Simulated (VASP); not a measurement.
# ZnGaPO with SCAN + D3(BJ): from relaxation to properties, part 3 of 4

What structure does ZnGaPO take at this level, and what are its properties? The cell is invented: it takes the structure of a Materials Project entry for ZnGaPS (space group 160 there), with some of its atoms replaced by other elements, volume scaled by an estimate. It may not be a known or stable phase. The atoms of the start are displaced at random from the sites of a R3m cell.

VASP 6.6.1; SCAN with D3(BJ); plane waves and PAW (Ga_d, Zn, P, O); invented cell.

So far. Step 2 (Rough relaxation of the start cell): It ends with a largest force of 0.031 eV/Å and a pressure of 0.08 GPa. Step 3 (Relaxing cell and atoms (SCAN + D3(BJ))): It ends with a largest force of 0.003 eV/Å and a pressure of 0.01 GPa.

## (4) Single point with fields (SCAN + D3(BJ))

A single point on the relaxed cell gives a clean self-consistent state, with density, ELF and potential written out.

INCAR

```
SYSTEM = ZnGaPO
PREC = Accurate
ENCUT = 520
EDIFF = 1E-06
NELM = 100
ISMEAR = -1
SIGMA = 0.05
LREAL = .FALSE.
ALGO = Normal
METAGGA = SCAN
IVDW = 12
LASPH = .TRUE.
NBANDS = 24
LORBIT = 11
LWAVE = .FALSE.
LCHARG = .TRUE.
ISIF = 2
LELF = .TRUE.
LVHAR = .TRUE.
```

POSCAR

```
ZnGaPO
1.0
    3.1246520199     -1.8061315694      0.0019477283
    3.1246520199      1.8061315694      0.0019477283
   -2.0804171827      0.0000000000      5.6755026976
Ga Zn P O
1 1 1 1
Direct
    0.5075620956      0.5075620956      0.5323045628
    0.9908269059      0.9908269059      0.9742679622
    0.1234646278      0.1234646278      0.3806402111
    0.6200632367      0.6200632367      0.8694122628
```

KPOINTS

```
Automatic mesh
0
Gamma
9 9 5
0 0 0
```

Potentials, in the order of the species: Ga_d, Zn, P and O (PBE family, release 64).

On the command line:

```console
$ mpirun -np 2 vasp_std
```

Log:

```text
[banner, memory and clock lines left out]
running    2 mpi-ranks, on    1 nodes
 distrk:  each k-point on    2 cores,    1 groups
 distr:  one band on    1 cores,    2 groups

 POSCAR found type information on POSCAR GaZnP O
 POSCAR found :  4 types and       4 ions
 [... a notice as in an earlier step ...]

 LDA part: xc-table for (None), standard interpolation
 POSCAR, INCAR and KPOINTS ok, starting setup
 FFT: planning ... GRIDC
 FFT: planning ... GRID_SOFT
 FFT: planning ... GRID
 WAVECAR not read
 entering main loop
       N       E                     dE             d eps       ncg     rms          rms(c)
DAV:   1     0.236668410002E+03    0.23667E+03   -0.18267E+04  5552   0.231E+03
DAV:   2    -0.243686780803E+02   -0.26104E+03   -0.25049E+03  6040   0.474E+02
DAV:   3    -0.567363785303E+02   -0.32368E+02   -0.32034E+02  6688   0.144E+02
DAV:   4    -0.575965231804E+02   -0.86014E+00   -0.85927E+00  6664   0.260E+01
DAV:   5    -0.576109791980E+02   -0.14456E-01   -0.14454E-01  6864   0.291E+00    0.920E+00
DAV:   6    -0.497525698649E+02    0.78584E+01   -0.50553E+00  9352   0.603E+01    0.610E+00
DAV:   7    -0.498892028183E+02   -0.13663E+00   -0.22187E+00  6240   0.129E+01    0.371E+00
DAV:   8    -0.499304533348E+02   -0.41251E-01   -0.43147E-01  9352   0.697E+00    0.167E+00
DAV:   9    -0.499163617968E+02    0.14092E-01   -0.13726E-01  7472   0.364E+00    0.470E-01
DAV:  10    -0.499178026082E+02   -0.14408E-02   -0.42750E-02  7288   0.214E+00    0.355E-01
DAV:  11    -0.499164733375E+02    0.13293E-02   -0.11140E-02  8200   0.112E+00    0.939E-02
DAV:  12    -0.499164353222E+02    0.38015E-04   -0.11303E-03  5808   0.312E-01    0.401E-02
DAV:  13    -0.499166361122E+02   -0.20079E-03   -0.14980E-04  6648   0.125E-01    0.116E-02
DAV:  14    -0.499166386217E+02   -0.25095E-05   -0.13356E-05  6720   0.306E-02    0.955E-03
DAV:  15    -0.499166510189E+02   -0.12397E-04   -0.87542E-07  4152   0.116E-02    0.492E-03
DAV:  16    -0.499166473589E+02    0.36600E-05   -0.13612E-06  3936   0.120E-02    0.176E-03
DAV:  17    -0.499166483182E+02   -0.95924E-06   -0.49687E-07  2936   0.548E-03
   1 F= -.50262327E+02 E0= -.50261368E+02  d E =-.191639E-02
```

Wall time 4 min (2 MPI ranks of Intel Xeon Platinum 8488C (Sapphire Rapids), shared host); peak memory 0.56 GiB; 8 min of CPU time.

From OUTCAR (step 4):

```text
  LATTYP: Found a base centered monoclinic cell.
 ALAT       =     6.2493052539
 B/A-ratio  =     0.5780263553
 C/A-ratio  =     0.9672736619
 COS(beta)  =    -0.3435817547

The static configuration has the point symmetry C_1h.

 Found    115 irreducible k-points:

   ENCUT  =  520.0 eV  38.22 Ry    6.18 a.u.   6.71  6.71 11.24*2*pi/ulx,y,z

   NELECT =      36.0000    total number of electrons

 E-fermi :   3.9647

 k-point     1 :       0.0000    0.0000    0.0000
  band No.  band energies     occupation
    ...
     15       0.7498      2.00000
     16       2.1835      2.00000
     17       3.4108      1.99997
     18       3.9451      1.19320
     19       3.9602      1.04480
     20       7.9307      0.00000
     21       9.3160      0.00000
     22       9.3237      0.00000
     23      11.9767      0.00000
     24      12.0264      0.00000

 k-point     2 :       0.1111   -0.0000   -0.0000
  band No.  band energies     occupation
    ...
     15       0.6533      2.00000
     16       2.0760      2.00000
     17       2.7707      2.00000
     18       3.6383      1.99708
     19       4.0192      0.50295
     20       8.4430      0.00000
     21       9.5161      0.00000
     22       9.8674      0.00000
     23      10.7836      0.00000
     24      12.0291      0.00000

 Edisp (eV)   -0.34568

  Total      -0.01036    -0.01338    -0.00311     0.00000     0.00000     0.00018
  in kB      -0.25898    -0.33445    -0.07776     0.00000     0.00000     0.00445
  external pressure =       -0.22 kB  Pullay stress =        0.00 kB

 POSITION                                       TOTAL-FORCE (eV/Angst)
 -----------------------------------------------------------------------------------
      2.06449      0.00000      3.02307        -0.001837      0.000000     -0.002609
      4.16509      0.00000      5.53332         0.001017      0.000000      0.003510
     -0.02032      0.00000      2.16081        -0.000530      0.000000     -0.001759
      2.06622      0.00000      4.93677         0.001350      0.000000      0.000858
 -----------------------------------------------------------------------------------
    total drift:                                0.050192      0.000000     -0.100173

  FREE ENERGIE OF THE ION-ELECTRON SYSTEM (eV)
  ---------------------------------------------------
  free  energy   TOTEN  =       -50.2623265358 eV

  energy  without entropy=      -50.2604101437  energy(sigma->0) =      -50.26136834

 total charge
# of ion       s       p       d       tot
------------------------------------------
    1        0.834   0.942  10.099  11.876
    2        0.458   0.358   9.832  10.648
    3        1.008   1.618   0.000   2.627
    4        1.570   3.404   0.000   4.973
--------------------------------------------------
tot          3.871   6.322  19.931  30.124

[... 4 parts as in an earlier step ...]

[... 7 further parts left out ...]
```

Numbers from this step:

```
SCF cycles          : 17
free energy (TOTEN) : -50.2623 eV
pressure            : -0.02237 GPa
```

Valence electrons inside each PAW sphere by angular momentum. Sphere charges, by row:

| atom | s (e) | p (e) | d (e) | tot (e) |
| --- | --- | --- | --- | --- |
| Ga1 | 0.834 | 0.942 | 10.1 | 11.88 |
| Zn2 | 0.458 | 0.358 | 9.832 | 10.65 |
| P3 | 1.008 | 1.618 | 0 | 2.627 |
| O4 | 1.57 | 3.404 | 0 | 4.973 |

ELF in the ac plane at fractional y = 0.123, with atoms of P within 0.2 Å of it. It is the smooth field of the valence electrons, not physical close to the nuclei.

Values, 23 rows by 14 columns, each cell a mean:
```
0.06 0.13 0.16 0.11 0.08 0.07 0.07 0.07 0.09 0.14 0.17 0.09 0.03 0.03
0.11 0.14 0.12 0.08 0.07 0.07 0.07 0.07 0.09 0.13 0.15 0.10 0.06 0.06
0.14 0.12 0.09 0.06 0.06 0.06 0.06 0.06 0.08 0.11 0.14 0.14 0.13 0.13
0.10 0.08 0.06 0.04 0.04 0.04 0.04 0.05 0.06 0.09 0.11 0.13 0.13 0.12
0.07 0.05 0.03 0.03 0.03 0.03 0.03 0.03 0.05 0.08 0.09 0.10 0.10 0.09
0.05 0.03 0.03 0.03 0.03 0.03 0.03 0.03 0.04 0.06 0.08 0.09 0.08 0.07
0.05 0.06 0.07 0.08 0.08 0.07 0.06 0.05 0.05 0.06 0.07 0.07 0.06 0.05
0.13 0.17 0.20 0.23 0.23 0.21 0.17 0.13 0.10 0.09 0.09 0.09 0.09 0.10
0.34 0.40 0.43 0.44 0.44 0.42 0.37 0.30 0.22 0.17 0.15 0.16 0.20 0.26
0.59 0.62 0.61 0.61 0.62 0.63 0.58 0.47 0.33 0.25 0.22 0.26 0.36 0.49
0.74 0.71 0.66 0.66 0.71 0.75 0.70 0.57 0.38 0.28 0.26 0.36 0.52 0.67
0.78 0.67 0.57 0.61 0.73 0.81 0.78 0.61 0.40 0.29 0.31 0.48 0.69 0.80
0.71 0.47 0.33 0.50 0.72 0.83 0.79 0.61 0.38 0.30 0.37 0.61 0.80 0.83
0.55 0.25 0.18 0.44 0.71 0.82 0.76 0.55 0.33 0.29 0.43 0.69 0.82 0.80
0.47 0.27 0.28 0.54 0.73 0.79 0.67 0.43 0.24 0.26 0.46 0.72 0.79 0.73
0.66 0.61 0.64 0.72 0.77 0.72 0.52 0.28 0.15 0.23 0.46 0.70 0.77 0.75
0.85 0.85 0.85 0.82 0.76 0.62 0.35 0.15 0.09 0.21 0.45 0.69 0.80 0.83
0.88 0.88 0.86 0.79 0.66 0.44 0.18 0.07 0.06 0.19 0.42 0.67 0.79 0.85
0.67 0.67 0.64 0.58 0.46 0.26 0.08 0.03 0.05 0.17 0.36 0.55 0.63 0.66
0.36 0.35 0.34 0.32 0.26 0.14 0.04 0.03 0.05 0.15 0.27 0.33 0.35 0.36
0.20 0.22 0.23 0.19 0.15 0.08 0.03 0.03 0.06 0.13 0.18 0.22 0.23 0.20
0.09 0.15 0.20 0.17 0.11 0.06 0.04 0.04 0.08 0.13 0.19 0.20 0.13 0.08
0.05 0.12 0.18 0.14 0.09 0.06 0.05 0.06 0.09 0.14 0.19 0.13 0.05 0.03
```
Columns run along a (3.6 Å), rows up along c (6.0 Å). Atoms in or near the plane, at fractional coordinates: P at (0.12, 0.38).

Valence density in the ac plane at fractional y = 0.123, with atoms of P within 0.2 Å of it. It is the smooth field of the valence electrons, not physical close to the nuclei.

Values in e/Å³, 23 rows by 14 columns, each cell a mean:
```
 4.6  1.6  0.4  0.1  0.1  0.1  0.0  0.1  0.1  0.2  0.6  2.9  6.3  7.6
 1.9  0.6  0.2  0.1  0.1  0.1  0.1  0.1  0.1  0.2  0.5  1.9  3.7  3.9
 0.5  0.2  0.1  0.1  0.0  0.0  0.0  0.1  0.1  0.2  0.3  0.7  1.1  1.0
 0.2  0.1  0.1  0.0  0.0  0.0  0.0  0.0  0.1  0.1  0.2  0.2  0.3  0.2
 0.1  0.1  0.0  0.0  0.0  0.0  0.0  0.0  0.1  0.1  0.1  0.1  0.1  0.1
 0.1  0.0  0.0  0.0  0.0  0.0  0.0  0.0  0.0  0.1  0.1  0.1  0.1  0.1
 0.1  0.0  0.0  0.0  0.0  0.0  0.0  0.0  0.1  0.1  0.1  0.1  0.1  0.1
 0.1  0.1  0.1  0.1  0.1  0.1  0.1  0.1  0.1  0.1  0.1  0.1  0.1  0.1
 0.1  0.1  0.2  0.2  0.2  0.2  0.1  0.1  0.1  0.1  0.1  0.1  0.1  0.1
 0.2  0.3  0.3  0.3  0.3  0.3  0.2  0.2  0.2  0.1  0.1  0.1  0.2  0.2
 0.4  0.5  0.5  0.5  0.5  0.4  0.3  0.3  0.2  0.2  0.2  0.2  0.2  0.3
 0.6  0.7  0.6  0.6  0.7  0.6  0.4  0.3  0.2  0.2  0.2  0.3  0.4  0.5
 0.7  0.5  0.3  0.5  0.7  0.7  0.5  0.3  0.2  0.2  0.2  0.3  0.5  0.7
 0.5  0.0 -0.2  0.3  0.7  0.6  0.4  0.3  0.2  0.2  0.2  0.3  0.5  0.7
 0.4  0.0  0.0  0.5  0.7  0.5  0.3  0.2  0.1  0.1  0.2  0.4  0.6  0.7
 0.6  0.5  0.5  0.7  0.6  0.4  0.2  0.1  0.1  0.1  0.2  0.3  0.5  0.7
 0.8  0.8  0.7  0.6  0.4  0.2  0.1  0.1  0.1  0.1  0.2  0.3  0.5  0.7
 0.7  0.7  0.6  0.4  0.2  0.1  0.1  0.1  0.1  0.1  0.1  0.2  0.4  0.5
 0.5  0.5  0.4  0.3  0.2  0.1  0.0  0.0  0.0  0.1  0.1  0.2  0.3  0.4
 0.5  0.4  0.3  0.2  0.1  0.1  0.0  0.0  0.0  0.1  0.1  0.2  0.3  0.4
 1.4  0.8  0.4  0.2  0.1  0.1  0.0  0.0  0.0  0.1  0.2  0.3  0.7  1.3
 3.9  1.9  0.6  0.2  0.1  0.1  0.0  0.0  0.1  0.1  0.2  0.9  2.6  4.3
 6.0  2.6  0.6  0.2  0.1  0.1  0.0  0.0  0.1  0.2  0.4  2.1  5.5  7.9
```
Columns run along a (3.6 Å), rows up along c (6.0 Å). Atoms in or near the plane, at fractional coordinates: P at (0.12, 0.38).

Electrostatic potential energy in the ac plane at fractional y = 0.123, with atoms of P within 0.2 Å of it. With pseudopotentials it is smooth inside the atoms' cores, unlike the true potential.

Ten even steps from '0' (-72 eV) to '9' (3 eV), each cell a mean:
```
88899999988888
88999999988888
88999999998888
99999999999888
99999999999999
99999999999999
99999999999999
99999999999999
99999999999999
99999999999999
98778999999999
74335899999998
30003799999997
00002799999985
00004899999974
10137999999984
44578999999987
88899999999998
99999999999999
88999999999998
88899999999888
88899999998888
88899999998888
```
Columns run along a (3.6 Å; values clipped at the 3rd and 97th percentile), rows up along c (6.0 Å). Atoms in or near the plane, at fractional coordinates: P at (0.12, 0.38).

In this run the pressure is -0.02 GPa, small enough to go on; single stress components reach 0.03 GPa.

## (5) Band structure (SCAN + D3(BJ))

Levels along the symmetry lines show where the bands peak and cross; KPOINTS_OPT computes them in the converged potential.

INCAR, as its differences from that of step 4:

```diff
@@ -12,8 +12,6 @@
 LASPH = .TRUE.
-NBANDS = 24
+NBANDS = 32
 LORBIT = 11
 LWAVE = .FALSE.
-LCHARG = .TRUE.
-ISIF = 2
-LELF = .TRUE.
-LVHAR = .TRUE.
+LCHARG = .FALSE.
+KPAR = 2
```

POSCAR is that of step 4.

KPOINTS is that of step 4.

KPOINTS_OPT

```
Line mode
16
Line-mode
Reciprocal
  0.00000000   0.00000000   0.00000000 GAMMA
  0.50000000   0.50000000  -1.00000000 Y

  0.50000000   0.50000000  -1.00000000 Y
  0.43217041   0.43217041  -1.12257777 F

  0.43217041   0.43217041  -1.12257777 F
  0.50000000   0.50000000  -0.50000000 L

  0.50000000   0.50000000  -0.50000000 L
  0.68893234   0.31106766  -0.50000000 I

  0.31106766  -0.31106766   0.50000000 I1
  0.00000000   0.00000000   0.50000000 Z

  0.00000000   0.00000000   0.50000000 Z
  0.56782959   0.56782959   0.12257777 F1

  0.50000000   0.50000000  -1.00000000 Y
  0.62134758   0.37865242  -1.00000000 X1

  0.37865242  -0.37865242   0.00000000 X
  0.00000000   0.00000000   0.00000000 GAMMA

  0.00000000   0.00000000   0.00000000 GAMMA
  0.50000000   0.00000000  -0.50000000 N

  0.50000000   0.00000000   0.00000000 M
  0.00000000   0.00000000   0.00000000 GAMMA
```

On the command line:

```console
$ mpirun -np 2 vasp_std
```

Log:

```text
[... set-up lines as in an earlier step ...]
 entering main loop
       N       E                     dE             d eps       ncg     rms          rms(c)
DAV:   1     0.265976334349E+03    0.26598E+03   -0.16656E+04  8096   0.173E+03
DAV:   2    -0.145519388699E+02   -0.28053E+03   -0.25669E+03  7520   0.450E+02
DAV:   3    -0.563150780395E+02   -0.41763E+02   -0.41136E+02  8760   0.130E+02
DAV:   4    -0.575945964362E+02   -0.12795E+01   -0.12781E+01  8632   0.247E+01
DAV:   5    -0.576110979464E+02   -0.16502E-01   -0.16501E-01  8864   0.272E+00    0.921E+00
DAV:   6    -0.497802438326E+02    0.78309E+01   -0.30118E+00 10152   0.452E+01    0.603E+00
DAV:   7    -0.498881597596E+02   -0.10792E+00   -0.17790E+00  8752   0.963E+00    0.368E+00
DAV:   8    -0.499193840645E+02   -0.31224E-01   -0.22006E-01 11096   0.459E+00    0.145E+00
DAV:   9    -0.499164521617E+02    0.29319E-02   -0.79808E-02  9536   0.233E+00    0.433E-01
DAV:  10    -0.499168570877E+02   -0.40493E-03   -0.16328E-02  8808   0.115E+00    0.291E-01
DAV:  11    -0.499165644958E+02    0.29259E-03   -0.45150E-03 10320   0.651E-01    0.121E-01
DAV:  12    -0.499164278786E+02    0.13662E-03   -0.57667E-04  9120   0.192E-01    0.406E-02
DAV:  13    -0.499166358130E+02   -0.20793E-03   -0.10913E-04  8776   0.793E-02    0.162E-02
DAV:  14    -0.499166351859E+02    0.62708E-06   -0.96219E-06  8464   0.240E-02
   1 F= -.50262313E+02 E0= -.50261352E+02  d E =-.192300E-02
 Start KPOINTS_OPT (optional k-point list driver)
k-point batch [1-115\160]
       N       E                     dE             ncg
DAV:   1     0.145095755385E+05   -0.10653E+06     8216
DAV:   2    -0.173074245427E+05   -0.31817E+05     7456
DAV:   3    -0.218755029159E+05   -0.45681E+04     8744
DAV:   4    -0.220094385100E+05   -0.13394E+03     8616
DAV:   5    -0.220110656540E+05   -0.16271E+01     8712
DAV:   6    -0.220111352664E+05   -0.69612E-01    11000
DAV:   7    -0.220111358785E+05   -0.61205E-03     8888
DAV:   8    -0.220111358869E+05   -0.84464E-05     6768
DAV:   9    -0.220111358875E+05   -0.61005E-06     5736
k-point batch [116-160\160]
       N       E                     dE             ncg
DAV:   1     0.823868669396E+05   -0.22530E+05     3176
DAV:   2     0.698799947137E+05   -0.12507E+05     2920
DAV:   3     0.680936280492E+05   -0.17864E+04     3352
DAV:   4     0.680412258552E+05   -0.52402E+02     3360
DAV:   5     0.680405788258E+05   -0.64703E+00     3432
DAV:   6     0.680405519479E+05   -0.26878E-01     4248
DAV:   7     0.680405516481E+05   -0.29976E-03     3528
DAV:   8     0.680405516448E+05   -0.33264E-05     2704
DAV:   9     0.680405516444E+05   -0.40347E-06     2344
```

Wall time 7.2 min (2 MPI ranks); peak memory 0.93 GiB.

From OUTCAR (step 5):

```text
   k-points           NKPTS =    115   k-points in BZ     NKDIM =    115   number of bands    NBANDS=     32

   NELECT =      36.0000    total number of electrons

 E-fermi :   3.9649

 k-point     1 :       0.0000    0.0000    0.0000
  band No.  band energies     occupation
    ...
     15       0.7487      2.00000
     16       2.1830      2.00000
     17       3.4106      1.99997
     18       3.9457      1.19011
     19       3.9608      1.04141
     20       7.9308      0.00000
     21       9.3163      0.00000
     22       9.3240      0.00000
     23      11.9767      0.00000
     24      12.0260      0.00000
    ...

 Edisp (eV)   -0.34568

  Total      -0.01332    -0.01646    -0.00716     0.00000     0.00000     0.00025
  in kB      -0.33308    -0.41156    -0.17895     0.00000     0.00000     0.00614
  external pressure =       -0.31 kB  Pullay stress =        0.00 kB

 POSITION                                       TOTAL-FORCE (eV/Angst)
 -----------------------------------------------------------------------------------
      2.06449      0.00000      3.02307        -0.001889      0.000000     -0.002871
      4.16509      0.00000      5.53332         0.001049      0.000000      0.003936
     -0.02032      0.00000      2.16081        -0.000508      0.000000     -0.001836
      2.06622      0.00000      4.93677         0.001348      0.000000      0.000771
 -----------------------------------------------------------------------------------
    total drift:                                0.050071      0.000000     -0.099348

  FREE ENERGIE OF THE ION-ELECTRON SYSTEM (eV)
  ---------------------------------------------------
  free  energy   TOTEN  =       -50.2623134036 eV

  energy  without entropy=      -50.2603904079  energy(sigma->0) =      -50.26135191

[... 7 parts as in an earlier step ...]

[... 9 further parts left out ...]
```

Spin-orbit coupling is off here; it would split degenerate levels. The path was typed for another setting of this lattice: F, F1, X, X1 and Y lie outside the first zone, so these labels don't mark the standard points and true extrema may be missed.

This step gave:

```
SCF cycles : 14
bands      : 32
pressure   : -0.03079 GPa
```

The electronic bands at the labelled points (eV, zero at the Fermi level; # counts the bands kept in this run):

| point | #8 | #9 | #10 | #11 | #12 | #13 | #14 | #15 |
| --- | --- | --- | --- | --- | --- | --- | --- | --- |
| Γ | -3.22 | -1.78 | -0.55 | -0.02 | 0.00 | 3.97 | 5.35 | 5.36 |
| 0.47 of the way | -3.58 | -3.55 | -2.45 | -1.10 | 2.09 | 3.82 | 5.48 | 6.32 |
| Y | -4.17 | -4.16 | -1.71 | -1.64 | 1.41 | 2.79 | 4.36 | 6.08 |
| 0.47 of the way | -4.22 | -4.15 | -1.78 | -1.64 | 1.52 | 2.81 | 4.29 | 6.30 |
| F | -4.42 | -4.09 | -1.98 | -1.64 | 1.83 | 2.88 | 4.12 | 6.94 |
| 0.47 of the way | -4.23 | -4.12 | -2.03 | -1.68 | 1.71 | 2.90 | 4.42 | 6.34 |
| L | -4.59 | -3.98 | -3.16 | -1.92 | 2.70 | 3.56 | 4.29 | 5.33 |
| 0.47 of the way | -4.84 | -4.30 | -3.39 | -2.50 | 3.51 | 4.16 | 5.29 | 5.51 |
| I | -4.82 | -4.22 | -3.80 | -2.08 | 2.90 | 4.02 | 4.97 | 6.70 |
| jump to I1 | -4.82 | -4.22 | -3.80 | -2.08 | 2.90 | 4.02 | 4.97 | 6.70 |
| 0.47 of the way | -4.01 | -3.49 | -2.61 | -1.85 | 2.96 | 4.49 | 4.66 | 5.88 |
| Z | -3.20 | -3.17 | -0.15 | -0.13 | 2.00 | 3.98 | 4.76 | 5.47 |
| 0.53 of the way | -3.90 | -3.80 | -2.57 | -1.32 | 2.52 | 3.49 | 4.59 | 5.96 |
| F1 | -4.42 | -4.09 | -1.98 | -1.64 | 1.83 | 2.88 | 4.12 | 6.94 |
| jump to Y | -4.17 | -4.16 | -1.71 | -1.64 | 1.41 | 2.79 | 4.36 | 6.08 |
| 0.47 of the way | -4.42 | -4.11 | -2.35 | -1.78 | 1.70 | 3.79 | 4.50 | 5.62 |
| X1 | -4.89 | -4.01 | -3.59 | -2.00 | 2.49 | 4.28 | 4.99 | 6.32 |
| jump to X | -4.89 | -4.01 | -3.59 | -2.00 | 2.49 | 4.28 | 4.99 | 6.32 |
| 0.47 of the way | -4.43 | -4.18 | -3.01 | -1.85 | 2.45 | 4.36 | 5.16 | 6.39 |
| Γ | -3.22 | -1.78 | -0.55 | -0.02 | 0.00 | 3.97 | 5.35 | 5.36 |
| 0.47 of the way | -3.63 | -3.41 | -1.96 | -0.91 | 1.31 | 3.72 | 5.05 | 6.88 |
| N | -4.17 | -4.16 | -1.72 | -1.62 | 1.43 | 2.81 | 4.36 | 6.08 |
| jump to M | -4.60 | -3.97 | -3.17 | -1.91 | 2.72 | 3.57 | 4.32 | 5.33 |
| 0.47 of the way | -3.72 | -3.64 | -2.33 | -1.22 | 1.61 | 3.72 | 4.85 | 7.15 |
| Γ | -3.22 | -1.78 | -0.55 | -0.02 | 0.00 | 3.97 | 5.35 | 5.36 |

Of the projections kept (Ga, Zn, P, O), the largest for each band there, as a share of the weight inside these atoms' spheres; weight between the spheres isn't counted:

| point | #8 | #9 | #10 | #11 | #12 | #13 | #14 | #15 |
| --- | --- | --- | --- | --- | --- | --- | --- | --- |
| Γ | O 0.72 | O 0.52 | Zn 0.63 | P 0.63 | P 0.63 | Ga 0.56 | Ga 0.86 | Ga 0.86 |
| Y | O 0.67 | O 0.62 | P 0.37 | P 0.49 | Zn 0.43 | Ga 0.67 | Zn 0.61 | O 0.47 |
| F | O 0.57 | O 0.68 | P 0.36 | P 0.51 | Zn 0.46 | Ga 0.64 | Zn 0.42 | Zn 0.47 |
| L | O 0.59 | O 0.73 | P 0.46 | P 0.57 | Ga 0.48 | O 0.41 | Zn 0.67 | O 0.40 |
| I | O 0.63 | O 0.40 | O 0.44 | P 0.43 | Ga 0.44 | O 0.41 | Zn 0.56 | O 0.33 |
| I1 | O 0.63 | O 0.40 | O 0.44 | P 0.43 | Ga 0.44 | O 0.41 | Zn 0.56 | O 0.33 |

There is no gap at this level.

(Continued in part 4 of 4.)

[Lines on the potential files, build, host, timing and source positions are cut from VASP's logs without a mark.]

[Logs are printed without paths, hosts, clocks, repeated set-up lines and the standing remarks that a program may print on its own settings, such as how far it seeks lower states.]

[Hosts, paths, dates, database ids (printed as entryN), source tags and the programs' standing remarks are cut or masked in the printed files.]

[A measured line is paired with the nearest computed mode of its activity, which favours agreement.]

[In band tables of VASP the shares of atoms and orbitals are scaled to a sum of 1 inside the atoms' spheres.]
